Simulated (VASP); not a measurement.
## From an unnamed-code input to VASP: LaAs (zincblende)

Unnamed-code input

```yaml
crystal:
  lattice:
    - [0.0, 3.4001315533, 3.4001315533]
    - [3.4001315533, 0.0, 3.4001315533]
    - [3.4001315533, 3.4001315533, 0.0]
  atoms:
    - { symbol: La, position: [0.0, 0.0, 0.0] }
    - { symbol: As, position: [0.25, 0.25, 0.25] }
kpoints:
  mp_grid: { grid: [6, 6, 6] }
  band_path:
    path:
      - [0.0, 0.0, 0.0]
      - [0.5, 0.0, 0.5]
      - [0.5, 0.25, 0.75]
      - [0.375, 0.375, 0.75]
      - [0.5, 0.5, 0.5]
      - [0.625, 0.25, 0.625]
    npoints: 1
hamiltonian:
  xc: lda
scf:
  occupations: { method: fixed }
  n_extra_bands: 4
output:
  forces: true
  stress: true
  eigenvalues: true
```

Q: Write VASP inputs for this cell and level of theory.

A: 

INCAR

```
PREC = Accurate
NSW = 0
LREAL = .FALSE.
IBRION = -1
EDIFF = 1E-7
LASPH = .TRUE.
LWAVE = .FALSE.
GGA = CA
LCHARG = .TRUE.
LELF = .TRUE.
ISIF = 2
SIGMA = 0.01
ENCUT = 520
NBANDS = 15
NELM = 120
ISMEAR = 0
```

KPOINTS

```
KPOINTS created by Atomic Simulation Environment
0
Gamma
6 6 6
0 0 0
```

KPOINTS_OPT

```
special points
6
Reciprocal
0.0000000000 0.0000000000 0.0000000000 1
0.5000000000 0.0000000000 0.5000000000 1
0.5000000000 0.2500000000 0.7500000000 1
0.3750000000 0.3750000000 0.7500000000 1
0.5000000000 0.5000000000 0.5000000000 1
0.6250000000 0.2500000000 0.6250000000 1
```

POSCAR

```
La As
 1.0000000000000000
    -0.0000000000000000    3.4001315533467720    3.4001315533467720
     3.4001315533467720    0.0000000000000000    3.4001315533467720
     3.4001315533467720    3.4001315533467720    0.0000000000000000
 La  As
   1   1
Cartesian
  0.0000000000000000  0.0000000000000000 -0.0000000000000000
  1.7000657766733860  1.7000657766733860  1.7000657766733860
```

VASP ran with the recommended LDA PAW datasets (16 valence electrons in the cell). Other inputs would serve too.

```
                            unnamed      VASP
gap between bands v and c   1.33 eV   1.33 eV
         least direct gap   1.33 eV   1.33 eV
                 pressure  -2.6 GPa  -2.6 GPa
```

The two codes use different PAW datasets and cutoffs. VASP's cell holds 16 valence electrons and the unnamed code's 26. LDA means the Perdew–Zunger form with relativistic exchange in VASP and the Perdew–Wang form in the unnamed code. The unnamed code's stress includes a Pulay correction; VASP's doesn't.

Cost: the LDA single point behind this (2 atoms in its input) took 30 s of wall time on one MPI rank of Intel Xeon Platinum 8488C. Launch command: `mpirun -np 1 vasp_std`. The host was shared, so the time is rough.
